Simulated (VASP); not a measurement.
Given:

```yaml
crystal:
  lattice:
    - [0.00000, 2.34380, 2.34380]
    - [2.29784, 0.04596, 2.29784]
    - [2.29784, 2.29784, 0.04596]
  atoms:
    - { symbol: Zr, position: [0.00000, 0.00000, 0.00000] }
    - { symbol: N, position: [0.50000, 0.50000, 0.50000] }
```

Method: PBE GGA, VASP's PBE PAW potentials (set 64) (plane waves; VASP). Run with 600 eV cut-off, 12×12×12 Γ-centred mesh, first-order Methfessel-Paxton smearing of 0.10 eV, potentials Zr_sv N.

Q: Predict the energy per atom (σ→0), band gap (on the k-mesh) with the smallest direct gap where there is one.

A: 
```yaml
band gap (on the k-mesh): none (metal, semimetal or under 0.01 eV)
energy per atom (σ→0): -10.182 eV/atom
```

Only differences to runs with the same potentials and settings are physical.

The compound is ZrN in the rock salt structure. This cell was strained or had an atom moved on purpose. The electron count is odd and the run is not spin-polarised, which forces a metal.
